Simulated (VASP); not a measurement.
# FeIF (2H FeFI monolayer) in VASP: further runs

FeIF (2H FeFI monolayer) is run at these levels: PBE; tasks: single point.

Everything below comes from runs of VASP 6.6.1. Logs are shortened: lines on timing, memory, paths and dates and some standing lists are left out, and cuts for length are marked.

### 1 The cell of the first run

The cell holds a slab with vacuum, 3 atoms: a = 2.930 Å, b = 2.930 Å, c = 15.940 Å, α = 90.00°, β = 90.00°, γ = 120.00°.

### 2 Single point, PBE, collinear spin, ferromagnetic start

File INCAR:

```
SYSTEM = FeIF
PREC     = Accurate       ! precision mode
ENCUT    = 520            ! plane-wave cutoff, eV
EDIFF    = 1E-6           ! SCF threshold, eV
ISMEAR   = -1             ! smearing method
SIGMA    = 0.05           ! smearing width, eV
LREAL    = .FALSE.        ! projectors in reciprocal space
LASPH    = .TRUE.         ! aspherical terms in the spheres
NELM     = 150            ! most SCF steps
ALGO     = Normal         ! electronic algorithm
ISIF     = 2              ! what is computed and relaxed
LWAVE    = .FALSE.        ! write WAVECAR
LCHARG   = .FALSE.        ! write CHGCAR
ISPIN    = 2              ! spin polarisation
MAGMOM   = 4 0 0          ! initial moments
LORBIT   = 11             ! projections on sites
LMAXMIX  = 4              ! l up to which the mixer works
GGA      = PE             ! functional
NBANDS   = 22             ! bands
```

File KPOINTS:

```
regular mesh
0
G
  7 7 1
  0 0 0
```

File POSCAR:

```
FeIF
1.0
    2.9302000000      0.0000000000      0.0000000000
   -1.4651000000      2.5376280000      0.0000000000
    0.0000000000      0.0000000000     15.9400000000
Fe F I
1 1 1
Direct
    0.0000000000      0.0000000000      0.5241076300
    0.3333333300      0.6666666700      0.5802197500
    0.3333333300      0.6666666700      0.3956726200
```

Potentials or basis: VASP PAW PBE potentials, release 64 (Fe, F, I).

Started as:

```
> cat potpaw_PBE.64/Fe/POTCAR potpaw_PBE.64/F/POTCAR potpaw_PBE.64/I/POTCAR > POTCAR
> mpirun -np 1 vasp_std > vasp.out
```

OUTCAR:

```text
SYSTEM = FeIF
   PREC = Accurate
   ENCUT = 520
   EDIFF = 1E-6
   ISMEAR = -1
   LREAL = .FALSE.
   LASPH = .TRUE.
   NELM = 150
   ISIF = 2
   ISPIN = 2
   LORBIT = 11
   GGA = PE

 ion  position               nearest neighbor table
   1  0.000  0.000  0.524-   2 1.91   2 1.91   2 1.91   3 2.66   3 2.66   3 2.66
   2  0.333  0.667  0.580-   1 1.91   1 1.91   1 1.91
   3  0.333  0.667  0.396-   1 2.66   1 2.66   1 2.66

  LATTYP: Found a hexagonal cell.
 ALAT       =     2.9302000000
 C/A-ratio  =     5.4399017132

  Lattice vectors:

 A1 = (   2.9302000000,   0.0000000000,   0.0000000000)
 A2 = (  -1.4651000000,   2.5376280000,   0.0000000000)
 A3 = (   0.0000000000,   0.0000000000,  15.9400000000)

Analysis of symmetry for initial positions (statically):
=====================================================================
 Subroutine PRICEL returns:
 Original cell was already a primitive cell.

 Routine SETGRP: Setting up the symmetry group for a
 hexagonal supercell.

 Subroutine GETGRP returns: Found  6 space group operations
 (whereof  6 operations were pure point group operations)
 out of a pool of 24 trial point group operations.

The static configuration has the point symmetry C_3v.

Analysis of symmetry for dynamics (positions and initial velocities):
=====================================================================
 Subroutine PRICEL returns:
 Original cell was already a primitive cell.

 Routine SETGRP: Setting up the symmetry group for a
 hexagonal supercell.

 Subroutine GETGRP returns: Found  6 space group operations
 (whereof  6 operations were pure point group operations)
 out of a pool of 24 trial point group operations.

The dynamic configuration has the point symmetry C_3v.

Analysis of structural, dynamic, and magnetic symmetry:
=====================================================================
 Subroutine PRICEL returns:
 Original cell was already a primitive cell.

 Routine SETGRP: Setting up the symmetry group for a
 hexagonal supercell.

 Subroutine GETGRP returns: Found  6 space group operations
 (whereof  6 operations were pure point group operations)
 out of a pool of 24 trial point group operations.

The overall configuration has the point symmetry C_3v.

 Subroutine INISYM returns: Found  6 space group operations
 (whereof  6 operations are pure point group operations),
 and found     1 'primitive' translations

----------------------------------------------------------------------------------------

                                     Primitive cell

  volume of cell :     118.5260

  direct lattice vectors                    reciprocal lattice vectors
     2.930200000  0.000000000  0.000000000     0.341273633  0.197034396  0.000000000
    -1.465100000  2.537628000  0.000000000     0.000000000  0.394068792  0.000000000
     0.000000000  0.000000000 15.940000000     0.000000000  0.000000000  0.062735257

  length of vectors
     2.930200000  2.930200313 15.940000000     0.394068834  0.394068792  0.062735257

  position of ions in fractional coordinates (direct lattice)
     0.000000000  0.000000000  0.524107630
     0.333333330  0.666666670  0.580219750
     0.333333330  0.666666670  0.395672620

  ion indices of the primitive-cell ions
   primitive index   ion index
                 1           1
                 2           2
                 3           3

----------------------------------------------------------------------------------------

 KPOINTS: regular mesh

Automatic generation of k-mesh.
 Grid dimensions read from file:
 generate k-points for:    7    7    1

 Generating k-lattice:

  Cartesian coordinates                     Fractional coordinates (reciprocal lattice)
     0.048753376  0.028147771  0.000000000     0.142857143  0.000000000  0.000000000
     0.000000000  0.056295542  0.000000000     0.000000000  0.142857143  0.000000000
     0.000000000  0.000000000  0.062735257     0.000000000  0.000000000  1.000000000

  Length of vectors
     0.056295548  0.056295542  0.062735257

  Shift w.r.t. Gamma in fractional coordinates (k-lattice)
     0.000000000  0.000000000  0.000000000

 Subroutine IBZKPT returns following result:
 ===========================================

 Found      8 irreducible k-points:

 Following reciprocal coordinates:
            Coordinates               Weight
  0.000000  0.000000  0.000000      1.000000
  0.142857  0.000000  0.000000      6.000000
  0.285714 -0.000000  0.000000      6.000000
  0.428571  0.000000  0.000000      6.000000
  0.142857  0.142857  0.000000      6.000000
  0.285714  0.142857  0.000000     12.000000
  0.428571  0.142857  0.000000      6.000000
  0.285714  0.285714  0.000000      6.000000
   k-points           NKPTS =      8   k-points in BZ     NKDIM =      8   number of bands    NBANDS=     22
   number of dos      NEDOS =    301   number of ions     NIONS =      3
   total plane-waves  NPLWV =  69120
   dimension x,y,z NGX =    24 NGY =   24 NGZ =  120
   dimension x,y,z NGXF=    48 NGYF=   48 NGZF=  240
   ions per type =               1   1   1
   NGX,Y,Z   is equivalent  to a cutoff of  13.62, 13.62, 12.52 a.u.
   NGXF,Y,Z  is equivalent  to a cutoff of  27.23, 27.23, 25.03 a.u.
 SYSTEM =  FeIF
   PREC   = accura    normal or accurate (medium, high low for compatibility)
   ISTART =      0    job   : 0-new  1-cont  2-samecut
   ICHARG =      2    charge: 1-file 2-atom 10-const
   ISPIN  =      2    spin polarized calculation?
   LNONCOLLINEAR =      F non collinear calculations
   LSORBIT =      F    spin-orbit coupling
   LASPH  =      T    aspherical Exc in radial PAW
   ENCUT  =  520.0 eV  38.22 Ry    6.18 a.u.   5.45  5.45 29.64*2*pi/ulx,y,z
   NELM   =    150;   NELMIN=  2; NELMDL= -5     # of ELM steps
   EDIFF  = 0.1E-05   stopping-criterion for ELM
   LREAL  =      F    real-space projection
   EDIFFG = 0.1E-04   stopping-criterion for IOM
   NSW    =      0    number of steps for IOM
   IBRION =     -1    ionic relax: 0-MD 1-quasi-New 2-CG
   NFREE  =      0    steps in history (QN), initial steepest desc. (CG)
   ISIF   =      2    stress and relaxation
   ISYM   =      2    0-nonsym 1-usesym 2-fastsym
   POTIM  = 0.5000    time-step for ionic-motion
   TEBEG  =    0.0;   TEEND  =   0.0 temperature during run
   PSTRESS=    0.0 pullay stress
   NELECT =      22.0000    total number of electrons
   NUPDOWN=      -1.0000    fix difference up-down
   EMIN   =  10.00;   EMAX   =-10.00  energy-range for DOS
   EFERMI =   0.00;   METHOD = LEGACY
   ISMEAR =    -1;   SIGMA  =   0.05  broadening in eV -4-tet -1-fermi 0-gaus
   EFERMI_NEDOS =   21; number of points for ismear=-14 and -15
   IALGO  =     38    algorithm
   IMIX   =      4    mixing-type and parameters
     AMIX     =   0.40;   BMIX     =  1.00
     AMIX_MAG =   1.60;   BMIX_MAG =  1.00
  volume/ion in A,a.u.               =      39.51       266.62
  Fermi-wavevector in a.u.,A,eV,Ry     =   0.933852  1.764724 11.865353  0.872079
  Thomas-Fermi vector in A             =   2.060596
   LORBIT       =     11    0 simple, 1 ext, 2 COOP (PROOUT), +10 PAW based schemes
   GGA     = PE    functional components
   LHFCALC =     F    Hartree Fock is set to
   AEXX    =    0.0000 exact exchange contribution
   IVDW    =     0    specifies the selected vdW correction
   LEPSILON=     F    determine dielectric tensor
   LRPA    =     F    only Hartree local field effects (RPA)
 spin polarized calculation
  energy-cutoff  :      520.00
  volume of cell :      118.53
 maximum number of plane-waves:      3263
 NGX is ok and might be reduce to    24
   NGX = 11   NGY = 11   NGZ = 59

 number of electron      22.0000004 magnetization       3.3014047

 Free energy of the ion-electron system (eV)
  ---------------------------------------------------
  ext. energy  EPLUGINS =         0.00000000
  ---------------------------------------------------
  free energy    TOTEN  =       -11.32924348 eV

  energy without entropy =      -11.30807709  energy(sigma->0) =      -11.31866029

 E-fermi :   1.0468     XC(G=0):  -4.7374

 val. band max:        1.0439798496   @ k =   0.1429   0.0000   0.0000
 cond. band min:       1.0892387620   @ k =   0.2857   0.2857   0.0000
 fundamental gap:      0.0452589124
 Fermi energy:         1.0467917138

 spin component 1

 k-point     1 :       0.0000    0.0000    0.0000
  band No.  band energies     occupation
      1     -25.3493      1.00000
      2     -17.1301      1.00000
      3      -8.0915      1.00000
      4      -6.9928      1.00000
      5      -6.9928      1.00000
      6      -5.9230      1.00000
[... 14 lines left out ...]
     21      10.8998      0.00000
     22      10.8998      0.00000
[... 151 lines left out ...]
 k-point     8 :       0.2857    0.2857    0.0000
  band No.  band energies     occupation
      1     -25.0261      1.00000
      2     -12.5917      1.00000
      3      -7.8809      1.00000
      4      -7.4389      1.00000
      5      -6.9963      1.00000
      6      -6.6101      1.00000
[... 14 lines left out ...]
     21      11.7358      0.00000
     22      11.9961      0.00000
 Fermi energy:         1.0467917138

 spin component 2

 k-point     1 :       0.0000    0.0000    0.0000
  band No.  band energies     occupation
      1     -25.0888      1.00000
      2     -17.0476      1.00000
      3      -7.8469      1.00000
      4      -6.3830      1.00000
      5      -6.3830      1.00000
      6      -5.6335      1.00000
[... 14 lines left out ...]
     21      11.0922      0.00000
     22      11.0922      0.00000
[... 152 lines left out ...]
  band No.  band energies     occupation
      1     -24.7588      1.00000
      2     -12.4942      1.00000
      3      -7.4981      1.00000
      4      -7.1118      1.00000
      5      -6.7132      1.00000
      6      -6.2940      1.00000
[... 14 lines left out ...]
     21      11.8966      0.00000
     22      12.1668      0.00000

------------------------ aborting loop because EDIFF is reached ----------------------------------------

  FORCE on cell =-STRESS in cart. coord.  units (eV):
  Direction    XX          YY          ZZ          XY          YZ          ZX
  --------------------------------------------------------------------------------------
  -------------------------------------------------------------------------------------
  Total       14.0945327     14.0945367      5.8709135      0.0000000      0.0000000      0.0000000
  in kB      190.5231381    190.5231924     79.3601944      0.0000000      0.0000000      0.0000000
  external PRESSURE =     153.4688416 kB  Pullay stress =       0.0000000 kB

 VOLUME and BASIS-vectors are now :
 -----------------------------------------------------------------------------
  energy-cutoff  :      520.00
  volume of cell :      118.53
      direct lattice vectors                 reciprocal lattice vectors
     2.930200000  0.000000000  0.000000000     0.341273633  0.197034396  0.000000000
    -1.465100000  2.537628000  0.000000000     0.000000000  0.394068792  0.000000000
     0.000000000  0.000000000 15.940000000     0.000000000  0.000000000  0.062735257

 POSITION                                       TOTAL-FORCE (eV/Angst)
 -----------------------------------------------------------------------------------
      0.00000      0.00000      8.35428        -0.000000      0.000000     -2.497693
     -0.00000      1.69175      9.24870        -0.000000     -0.000000      3.751477
     -0.00000      1.69175      6.30702         0.000000     -0.000000     -1.253784
 -----------------------------------------------------------------------------------
    total drift:                                0.000033     -0.000024      0.001606

  FREE ENERGIE OF THE ION-ELECTRON SYSTEM (eV)
  ---------------------------------------------------
  free  energy   TOTEN  =       -11.3292434818 eV

  energy  without entropy=      -11.3080770942  energy(sigma->0) =      -11.31866029

 total charge

# of ion       s       p       d       tot
------------------------------------------
    1        0.318   0.466   6.372   7.156
    2        1.742   4.398   0.000   6.140
    3        1.555   2.743   0.160   4.458
--------------------------------------------------
tot          3.615   7.607   6.532  17.754

 magnetization (x)

# of ion       s       p       d       tot
------------------------------------------
    1        0.007   0.004   3.037   3.048
    2        0.009   0.117   0.000   0.126
    3        0.012   0.072  -0.001   0.083
--------------------------------------------------
tot          0.028   0.193   3.035   3.256
```

Run time: 77 s. Hardware: 1 thread of Intel Xeon Platinum 8488C (Sapphire Rapids), shared host; peak memory 0.31 GiB.

What came out:

```
Free energy                                           : -11.3292 eV
Largest force                                         : 3.751 eV/Å
Net moment                                            : 3.30 μB per cell
Site moments                                          : Fe +3.05; F +0.13; I +0.08 μB
Valence electrons inside the program's atomic spheres : Fe 7.16; F 6.14; I 4.46
```

Forces on the atoms (eV/Å):
```
Fe   0.000  0.000 -2.498
F    0.000  0.000  3.751
I    0.000  0.000 -1.254
```

Levels at points of the mesh, in eV from the Fermi level:
Spin up:
| k point | band 9 | band 10 | band 11 | band 12 | band 13 | band 14 | band 15 | band 16 | band 17 | band 18 |
| --- | --- | --- | --- | --- | --- | --- | --- | --- | --- | --- |
| (0.00, 0.00, 0.00) | -2.21 | -1.45 | -1.45 | 0.90 | 2.79 | 2.80 | 2.80 | 3.55 | 5.17 | 5.53 |
Spin down:
```
           k point  band 5  band 6  band 7  band 8  band 9  band 10  band 11  band 12  band 13  band 14
(0.00, 0.00, 0.00)   -7.43   -6.68   -0.34   -0.34   -0.26     1.32     1.32     1.37     2.89     3.08
```

Caveat: spin-orbit coupling is left out, which moves the levels of the heavy elements; semilocal functionals often make such compounds metallic where correlation or magnetic order opens a gap, which also shifts bond lengths; only a ferromagnetic start was run, and an antiferromagnetic order may lie lower in energy. With open d or f shells a metallic result of PBE can be an artefact of self-interaction; +U or a hybrid may open a gap.

### 3 Single point, PBE, collinear spin, ferromagnetic start

This run uses another cell than the first one, of 56.37 Å³/atom, 1.427 times its volume.

File INCAR:

```
PREC = Accurate
ENCUT = 520
EDIFF = 1E-7
ISMEAR = -1
SIGMA = 0.05
LREAL = F
LASPH = T
NELM = 150
ALGO = Normal
ISIF = 2
LWAVE = F
LCHARG = F
ISPIN = 2
MAGMOM = 4 0 0
LORBIT = 11
LMAXMIX = 4
GGA = PE
NBANDS = 22
```

File KPOINTS:

```
Automatic mesh
0
Gamma
  7 7 1
```

File POSCAR:

```
FeIF
1.0
    3.4999159336      0.0000000000      0.0000000000
   -1.7499579668      3.0310161096      0.0000000000
    0.0000000000      0.0000000000     15.9400000000
Fe F I
1 1 1
Direct
    0.0000000000      0.0000000000      0.5180683916
    0.3333333333      0.6666666667      0.5826796021
    0.3333333333      0.6666666667      0.3992520063
```

Potentials or basis: VASP PAW PBE potentials, release 64 (Fe, F, I).

Started as:

```
> cat potpaw_PBE.64/Fe/POTCAR potpaw_PBE.64/F/POTCAR potpaw_PBE.64/I/POTCAR > POTCAR
> mpirun -np 1 vasp_std > vasp.out
```

Wall time 2.3 min (1 thread of Intel Xeon Platinum 8488C (Sapphire Rapids), shared host); peak memory 0.39 GiB.

The run converged. Its results:

```yaml
Free_energy: -13.5240 eV
Largest_force: 0.027 eV/Å
Net_moment: 3.91 μB per cell
Site_moments: Fe +3.44; F +0.09; I +0.21 μB
Valence_electrons_inside_the_program's_atomic_spheres: Fe 6.54; F 6.03; I 4.33
```

Forces in eV/Å, atoms in the order of the input:
```
Fe   0.000  0.000  0.027
F    0.000  0.000 -0.023
I    0.000  0.000 -0.003
```

Levels at points of the mesh, in eV from the Fermi level:
Spin up:
| k point | band 11 | band 12 | band 13 | band 14 | band 15 | band 16 |
| --- | --- | --- | --- | --- | --- | --- |
| (0.00, 0.00, 0.00) | -2.47 | 0.16 | 0.16 | 1.44 | 4.12 | 5.07 |
Spin down:
```
           k point  band 5  band 6  band 7  band 8  band 9  band 10  band 11  band 12  band 13  band 14
(0.00, 0.00, 0.00)   -4.82   -3.53   -1.02   -1.02   -0.22     0.62     0.62     1.18     1.18     1.98
```

Caveat: spin-orbit coupling is left out, which moves the levels of the heavy elements; semilocal functionals often make such compounds metallic where correlation or magnetic order opens a gap, which also shifts bond lengths; only a ferromagnetic start was run, and an antiferromagnetic order may lie lower in energy.
